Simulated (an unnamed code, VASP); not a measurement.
## Cross-check of Hf2Sc (Hf-Sc-Hf stack, (100) layers) between VASP and the unnamed code

Aim: how closely do two programs agree when they are given the same cell, functional and k mesh? The cell is taken from a series of runs on this material, whose earlier steps may have relaxed, scaled, displaced or heated it; both programs get it as it stands.

Main program and level: unnamed code; plane waves, with VASP 6.6.1 beside it; PBEsol.

**1. Set-up**

The cell holds 3 atoms: 2 Hf and 1 Sc. Cell: a = 2.951 Å, b = 2.951 Å, c = 33.087 Å, α = 90.0°, β = 90.0°, γ = 90.0°. It derives from Hf2Sc. Vacuum lies along c.

**2. The unnamed code: zone-centre phonons, PBEsol**

The unnamed code runs on its PAW soft_1 files.

Second derivatives magnify differences that forces hide, and they need a tight electronic threshold.

File input.yaml:

```yaml
crystal:
  lattice:
    - [2.9506360478, 0.0, 0.0]
    - [0.0, 2.9506360478, 0.0]
    - [0.0, 0.0, 33.0869768474]
  atoms:
    - { symbol: Hf, position: [0.0, 0.0, 0.1674373036] }
    - { symbol: Sc, position: [0.5, 0.5, 0.2363995066] }
    - { symbol: Hf, position: [0.0, 0.0, 0.3053617096] }
  periodic: [true, true, false]
kpoints:
  mp_grid: { grid: [6, 6, 1] }
hamiltonian:
  xc: pbesol
  pseudopotentials: { kind: paw, paw: { folder: soft_1 }, xc_functional: pbe }
scf:
  occupations: { method: methfessel_paxton, width: 0.2 }
output:
  eigenvalues: true
phonons:
  method: dfpt
  qmesh: [2, 2, 1]
  temperatures: { t_max: 1000, t_step: 50 }
  qpath:
    path: [[0.0, 0.0, 0.0], [0.0, 0.5, 0.0], [0.5, 0.5, 0.0], [0.0, 0.0, 0.0]]
    npoints: 10
```

The run is started by

```console
$ dft run input.yaml --threads 8 --pin off --max-ram 20480MiB --backend cpu --events-out ev --progress --plain --runs-dir out
```

Numbers of over 12 decimals in the logs are rounded to 6 here.

What it wrote:

```text
Warning: crystal.symmetry: narrowed to the stabiliser of the run's FFT grids — unitary ops 16 → 8. A phonons.method: dfpt run fills in the rows of the dynamical matrix that it does not solve by its symmetry operations, which is exact only for operations that map its FFT grids onto themselves: filled in by any other, the frequencies could depend on the order in which like atoms are typed, or, by more than the grids' own error, on where the crystal sits among the grids' points. Excluded: 8 operations. The run can therefore solve more perturbations, solve them on more k-points, or both, and cost more. [rest of the remark cut]
Engine: dft, aarch64-unknown-linux-gnu
Pseudopotentials: kind: paw
Pseudopotential: Hf, paw, valence charge 26, recommended cutoff 420 eV (normal), soft_1/Hf.paw
Pseudopotential: Sc, paw, valence charge 11, recommended cutoff 420 eV (normal), soft_1/Sc.paw
Functional definition: PBEsol
  exchange = pbesol_x
  correlation = pbesol_c
Crystal: 3 atoms, lattice volume = 288.064 Å³
Basis set: ecut = 420 eV, 5507 PW (Γ), exchange–correlation on 40×40×450 points (8 copies of the dense FFT grid, shifted against one another)
Bands: 38, of which v1, the nominal top of the filled ones, is band 32 counted from 1 (31 counted from 0)
Symmetry: 16 space group operations
k-points: 10 of 36 (irreducible under 8 space group operations)
Non-local potential: Hf, projectors of the file, l = 0: 3, l = 1: 2, l = 2: 2, l = 3: 3
Non-local potential: Sc, projectors of the file, l = 0: 3, l = 1: 2, l = 2: 3, l = 3: 1
PAW form: soft (Blöchl's): semilocal exchange-correlation on the pseudo side does not see the compensation charge
PAW frozen core: Hf, regenerated for the run's functional, and the local potential with it (the file was generated under x = pbe(κ = 0.804, μ = 0.219515), c = pbe(β = 0.066725))
PAW frozen core: Sc, regenerated for the run's functional, and the local potential with it (the file was generated under x = pbe(κ = 0.804, μ = 0.219515), c = pbe(β = 0.066725))
PAW one-centre angular grid: Hf, 590 points (default); XC on 64 Gauss nodes
PAW one-centre angular grid: Sc, 590 points (default); XC on 64 Gauss nodes
Initial density: superposition of atomic densities (neutral atoms: chi_scale 0, normalization atom)
Initial wavefunctions: pseudopotential atomic-orbital guess
Functional: x = pbesol(κ = 0.804, μ = 0.123457), c = pbesol(β = 0.046)
SCF iter   1: F=—  HF=-33309.896357 eV  |F-HF|=—  |Δ(HF+E_count)|=         —  Δρ=3.30e-2  dr2=3.73e1  ethr=3.10e-3  ⟨swp⟩=10.3  Hψ=2050  notcnv=0
preconditioner: auto → LDOS  [metal: Δε(μ)=0.098 eV  Ē_g=16.610 eV  σ=0.200 eV  W_gap=0.37  n_scr=22 (ndim 8)  ℏωp=16.5 eV  f_vac=0.720  D(μ)=4.92/eV (n_scr^D=18)  β→1.0]
SCF iter   2: F=—  HF=-33307.474230 eV  |F-HF|=—  |Δ(HF+E_count)|=    2.42e0  S|Δr|=    0.00e0  Δρ=2.48e-2  dr2=1.20e1  ethr=3.10e-3  ⟨swp⟩=6.1  Hψ=994  notcnv=0  defer=13
SCF iter   3: F=—  HF=-33306.454384 eV  |F-HF|=—  |Δ(HF+E_count)|=    1.02e0  S|Δr|=    0.00e0  Δρ=7.22e-3  dr2=2.82e-1  ethr=3.10e-3  ⟨swp⟩=5.0  Hψ=961  notcnv=0  defer=7
SCF iter   4: F=—  HF=-33306.417652 eV  |F-HF|=—  |Δ(HF+E_count)|=   3.67e-2  S|Δr|=    0.00e0  Δρ=3.05e-3  dr2=1.24e-1  ethr=4.48e-4  ⟨swp⟩=3.1  Hψ=700  notcnv=0  defer=5
SCF iter   5: F=—  HF=-33306.419741 eV  |F-HF|=—  |Δ(HF+E_count)|=   2.09e-3  S|Δr|=    0.00e0  Δρ=1.47e-3  dr2=4.07e-2  ethr=1.97e-4  ⟨swp⟩=2.7  Hψ=609  notcnv=0  defer=5
SCF iter   6: F=—  HF=-33306.416567 eV  |F-HF|=—  |Δ(HF+E_count)|=   3.17e-3  S|Δr|=    0.00e0  Δρ=6.32e-4  dr2=3.19e-3  ethr=6.45e-5  ⟨swp⟩=3.3  Hψ=589  notcnv=0  defer=5
SCF iter   7: F=—  HF=-33306.416012 eV  |F-HF|=—  |Δ(HF+E_count)|=   5.55e-4  S|Δr|=    0.00e0  Δρ=2.13e-4  dr2=9.92e-5  ethr=5.07e-6  ⟨swp⟩=3.1  Hψ=814  notcnv=0  defer=5
SCF iter   8: F=—  HF=-33306.416016 eV  |F-HF|=—  |Δ(HF+E_count)|=   3.59e-6  S|Δr|=    0.00e0  Δρ=6.77e-5  dr2=1.24e-5  ethr=1.57e-7  ⟨swp⟩=3.0  Hψ=867  notcnv=0  defer=5
SCF iter   9: F=—  HF=-33306.416027 eV  |F-HF|=—  |Δ(HF+E_count)|=   1.14e-5  S|Δr|=    0.00e0  Δρ=2.91e-5  dr2=2.02e-5  ethr=1.97e-8  ⟨swp⟩=3.2  Hψ=909  notcnv=0  defer=5
SCF iter  10: F=—  HF=-33306.416025 eV  |F-HF|=—  |Δ(HF+E_count)|=   1.91e-6  S|Δr|=    0.00e0  Δρ=7.43e-6  dr2=2.74e-7  ethr=1.97e-8  ⟨swp⟩=2.6  Hψ=484  notcnv=0  defer=5
SCF iter  11: F=—  HF=-33306.415881 eV  |F-HF|=—  |Δ(HF+E_count)|=   1.45e-4  S|Δr|=    0.00e0  Δρ=3.40e-6  dr2=3.64e-8  ethr=4.35e-10  ⟨swp⟩=3.1  Hψ=856  notcnv=0  defer=5
SCF iter  12: F=—  HF=-33306.415881 eV  |F-HF|=—  |Δ(HF+E_count)|=   2.53e-8  S|Δr|=    0.00e0  Δρ=1.55e-6  dr2=9.93e-9  ethr=5.77e-11  ⟨swp⟩=3.1  Hψ=917  notcnv=0  defer=5
SCF iter  13: F=—  HF=-33306.415881 eV  |F-HF|=—  |Δ(HF+E_count)|=   3.25e-9  S|Δr|=    0.00e0  Δρ=4.55e-7  dr2=1.13e-9  ethr=1.58e-11  ⟨swp⟩=3.2  Hψ=779  notcnv=0  defer=5
SCF iter  14: F=—  HF=-33306.415881 eV  |F-HF|=—  |Δ(HF+E_count)|=  6.26e-10  S|Δr|=    0.00e0  Δρ=1.55e-7  dr2=8.97e-11  ethr=1.79e-12  ⟨swp⟩=3.3  Hψ=834  notcnv=0  defer=5
SCF iter  15: F=-33306.415881 eV  HF=-33306.415881 eV  |F-HF|=1.09e-10  |Δ(HF+E_count)|=  4.29e-10  S|Δr|=    0.00e0  Δρ=2.88e-8  dr2=1.52e-12  ethr=1.00e-12  ⟨swp⟩=19.2  Hψ=3995  notcnv=0
SCF 1 converged in 15 iterations: F = -33306.415881 eV  dr2 = 1.52e-12
  greatest PAW one-centre occupation: 0.998 electrons in one spin orbital (limit 2), on the Sc atom at site 1 (counted from 0), in its partial waves of l = 0
phonons: the bands overlap, so this run is a metal and interpolates without the dipole-dipole term. If the crystal is really an insulator or semiconductor, its LO-TO splitting is missing
NSCF: frozen V_eff on 10 k-points
NSCF: frozen V_eff on 16 k-points
DFPT response loops at q = (0, 0, 0) (fractional): preconditioner auto → none (partly filled bands, converged f_vac=0.726); β = 0.50; Broyden in place of MSR1
NSCF: frozen V_eff on 32 k-points
DFPT response loops at q = (0, -0.5, 0) (fractional): mixed as the last ones told, above
NSCF: frozen V_eff on 32 k-points
DFPT response loops at q = (-0.5, -0.5, 0) (fractional): mixed as the last ones told, above
SCF converged after 15 iterations
Stability not checked: this state was not tested for a lower state beside it, because cold or Methfessel-Paxton smearing, or corrected tetrahedra, fill the levels in a way that the test cannot read (fill_not_monotonic; see scf.lower_state_search)
Free energy (F): -33306.415881 eV
Harris-Foulkes:  -33306.415881 eV  (|F-HF|=1.09e-10)
Internal energy: -33306.417558 eV  (E = F + TS)
E sigma→0 (E₀):  -33306.416300 eV
Entropy (-TS):   0.001677 eV (0.559 meV/atom)
Fermi energy:    -4.175783 eV
Step filling:    the computed levels leave a gap of 0.0186 eV = 0.1 smearing widths at the electron count; against every level under it full and every level over it empty, smearing changes F+E_penalty+E_count by +3.347 meV and its σ→0 estimate by +2.928 meV
--- Per-component energies (eV) ---
  E_band       = -1479.898528
  E_kinetic    = 1032.453772
  E_local      = -255625.313112  (includes V_loc(G=0)·N_el)
  E_nonlocal   = 269.888932
  E_hartree    = 126873.321484
  E_xc         = -614.166332
  E_vxc        = -614.057898  (∫ρ·V_xc dr)
  E_paw        = -16115.295331  (= ΣΔE_a)
  E_vpaw       = -289.513717  (= ΣTr[D̂ρ^β])
  E_aug_tail   = 0.000238  (compensation charges beyond the density's cutoff)
  E_ewald      = 110870.061654
  E_core_change = 2.631138  (= ΣΔE_core)
  E_smearing   = 0.001677  (= −TS)
  E_closure    = 0.000000  (closes the sum)
  Σ components = -33306.415881   (vs F -33306.415881, Δ=0.00e0)
--- Band table (eV; the first three rows and the last of 10) ---
  k-point 0: bands = [... 28 lower, -7.0128, -5.6032, -5.2374, -4.2075, -4.1056, -3.3347, -2.6076, -1.5731, ... 2 higher]
  k-point 1: bands = [... 28 lower, -6.5050, -5.1086, -4.7495, -4.2708, -3.9548, -3.1673, -3.0272, -1.9747, ... 2 higher]
  k-point 2: bands = [... 28 lower, -5.9082, -4.5890, -4.5143, -3.8990, -3.6926, -3.5767, -2.6774, -1.6292, ... 2 higher]
  k-point 9: bands = [... 28 lower, -6.0186, -5.2304, -5.2304, -4.0955, -4.0955, -1.4181, -1.0586, -1.0586, ... 2 higher]
--- Phonons (Γ-DFPT): 6 representative perturbations + reference (Σ response iterations 32) ---
  ASR residual: 1.330e-4 → 0.000e0 eV/Å²; symmetrization residual: 1.011e-5 eV/Å²
  The last average, over the group as it would stand without the narrowing to the FFT grids, took up to 8.995e-6 eV/Å² of the zone centre's force constants
  ASR residual per site (eV/Å²): 4.73e-5 1.33e-4 3.99e-5
  Γ frequencies (cm⁻¹): 0.00 0.00 0.00 58.64 58.64 86.00 164.62 164.62 200.18
--- Phonons (arbitrary-q DFPT): 3 irreducible q on the 2×2×1 mesh ---
  q = [0.0000, 0.0000, 0.0000] (star 1, of the zone-centre solve; hermiticity 3.44e-6, symmetrization 1.21e-11, taken by the last average 1.53e-6): -0.00 0.00 0.00 58.64 58.64 86.00 164.62 164.62 200.18
  q = [0.0000, -0.5000, 0.0000] (star 2, 9 solved perturbations on 16 of 36 k-point pairs; hermiticity 1.53e-6, symmetrization 1.02e-8, taken by the last average 8.32e-7): 12.48 16.55 56.85 81.28 116.03 130.85 135.50 177.91 256.17
  q = [-0.5000, -0.5000, 0.0000] (star 1, 6 solved perturbations in 78 linear systems a pass and spin channel, the states on 16 of 36 k-point pairs; hermiticity 1.64e-6, symmetrization 4.99e-8, taken by the last average 1.45e-6): 14.21 41.31 147.86 147.86 151.58 151.58 203.63 275.99 275.99
  sum rule: each row above includes the acoustic sum rule's correction from the zone centre's row sums; it moved no ω² by more than (0.90 cm⁻¹)²
  mesh force constants: q→R imaginary residual 5.53e-18; ASR residual 1.330e-4 → 0.000e0 eV/Å²; symmetrization residual 2.665e-15 eV/Å²
  interpolated dispersion: 31 rows × 9 modes
  density of states and harmonic sums: on the 22×22×1 q-mesh, interpolated from the force constants of a 2×2×1 supercell (no non-analytic term)
  largest difference from the sums on the solved wave vectors: F 3.94e-2 eV, S 9.85e-5 and C_V 5.91e-5 eV/K
  zero-point energy: 0.068095 eV/cell   skipped modes (ω ≤ 0): 10, of them read as no rigid motion or as one in doubt: 7 (5.785e-2 modes/cell left out, lowest -10.89 cm⁻¹)   left out of the sums: 7.12e-3 of the cell's modes: C_V's classical limit lies that fraction below 3 k_B per atom; for a crystal, a wire or a layer, F and S can be off by more, and a phonons.interpolated_qmesh denser along its periods is the remedy for the sampling
```

Elapsed: 72 s, on 8 threads of Arm Neoverse V2, shared host; peak memory 1.5 GiB.

Reading the cycles: dr2 is the Hartree energy of the density residual (eV), the measure of convergence; HF is the Harris–Foulkes estimate of the energy, which meets the free energy F at convergence.

[end of part 1 of 2]

[Lines on the potential files, build, host, timing and source positions are cut from VASP's logs without a mark.]

[Logs are printed without paths, hosts, clocks, repeated set-up lines and the standing remarks that a program may print on its own settings, such as how far it seeks lower states.]

[Hosts, paths, dates, database ids (printed as entryN), source tags and the programs' standing remarks are cut or masked in the printed files.]

[VASP runs that did not converge can be left out without a line of their own.]
